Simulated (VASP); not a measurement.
All values below come from PBE GGA, VASP's PBE PAW potentials (set 64) (plane waves; VASP).

VASP input:

POSCAR:
```
TlCl
1.0
  3.4553453005   0.0000000000   0.0000000000
  0.0000000000   3.4553453005   0.0000000000
  0.0000000000   0.0000000000   3.4553453005
Tl Cl
1 1
Cart
  0.0000000000   0.0000000000   0.0000000000
  1.7276726502   1.7276726502   1.7276726502
```

### INCAR
```
# general
SYSTEM  = TlCl
PREC    = Accurate
ENCUT   = 500
LREAL   = F
LASPH   = T

# electronic loop
EDIFF   = 1E-6
NELM    = 100
ALGO    = Normal
LMAXMIX = 4

# smearing
ISMEAR  = 0
SIGMA   = 0.05

# functional
GGA     = PE

# ions
IBRION  = 2
NSW     = 40
ISIF    = 3
EDIFFG  = -0.02
PSTRESS = 200

# output
LWAVE   = F
LCHARG  = F
```

**KPOINTS**
```
Automatic mesh
0
Gamma
8 8 8
0 0 0
```

POTCAR, in this order: Tl_d Cl (PBE.64 set). Program: vasp_std.

The resulting files:

File OSZICAR:
```
       N       E                     dE             d eps       ncg     rms          rms(c)
DAV:   1     0.100875781407E+03    0.10088E+03   -0.10521E+04  1044   0.128E+03
DAV:   2    -0.235625448484E+01   -0.10323E+03   -0.10027E+03  1250   0.269E+02
DAV:   3    -0.543694449580E+01   -0.30807E+01   -0.30769E+01  1082   0.440E+01
DAV:   4    -0.545759412389E+01   -0.20650E-01   -0.20649E-01  1226   0.417E+00
DAV:   5    -0.545784629753E+01   -0.25217E-03   -0.25217E-03  1136   0.438E-01    0.702E+00
DAV:   6    -0.523786707095E+01    0.21998E+00   -0.44830E-01  1046   0.495E+00    0.439E+00
DAV:   7    -0.522557471023E+01    0.12292E-01   -0.11274E-01  1112   0.220E+00    0.184E+00
DAV:   8    -0.522522037749E+01    0.35433E-03   -0.13751E-02  1022   0.104E+00    0.149E-01
DAV:   9    -0.522506974837E+01    0.15063E-03   -0.67807E-04  1160   0.243E-01    0.488E-02
DAV:  10    -0.522510607004E+01   -0.36322E-04   -0.25989E-04  1028   0.126E-01    0.254E-02
DAV:  11    -0.522510630178E+01   -0.23175E-06   -0.30485E-05  1082   0.485E-02    0.144E-02
DAV:  12    -0.522510777962E+01   -0.14778E-05   -0.35228E-06  1086   0.185E-02    0.253E-03
DAV:  13    -0.522510766819E+01    0.11144E-06   -0.41388E-07   544   0.678E-03
   1 F= -.75267208E-01 E0= -.75267208E-01  d E =-.752672E-01
```

OUTCAR:
```
------------------------ aborting loop because EDIFF is reached ----------------------------------------
  FORCE on cell =-STRESS in cart. coord.  units (eV):
  Direction    XX          YY          ZZ          XY          YZ          ZX
  --------------------------------------------------------------------------------------
  Total        5.1734029      5.1734029      5.1734029      0.0000000      0.0000000     -0.0000000
  in kB      200.9150739    200.9150739    200.9150739      0.0000000      0.0000000     -0.0000000
  external PRESSURE =       0.9150739 kB  Pullay stress =     200.0000000 kB
  volume of cell :       41.25
      direct lattice vectors                 reciprocal lattice vectors
     3.455345300  0.000000000  0.000000000     0.289406677  0.000000000  0.000000000
     0.000000000  3.455345300  0.000000000     0.000000000  0.289406677  0.000000000
     0.000000000  0.000000000  3.455345300     0.000000000  0.000000000  0.289406677
  FREE ENERGIE OF THE ION-ELECTRON SYSTEM (eV)
  ---------------------------------------------------
  free  energy   TOTEN  =        -5.2251076682 eV

  energy  without entropy=       -5.2251076682  energy(sigma->0) =       -5.22510767
  enthalpy is  TOTEN    =        -0.0752672079 eV   P V=        5.1498404603

 reached required accuracy - stopping structural energy minimisation
```
(Selected blocks of OUTCAR.)

The compound is TlCl in the CsCl type structure. It was relaxed first under an external pressure of 20 GPa.
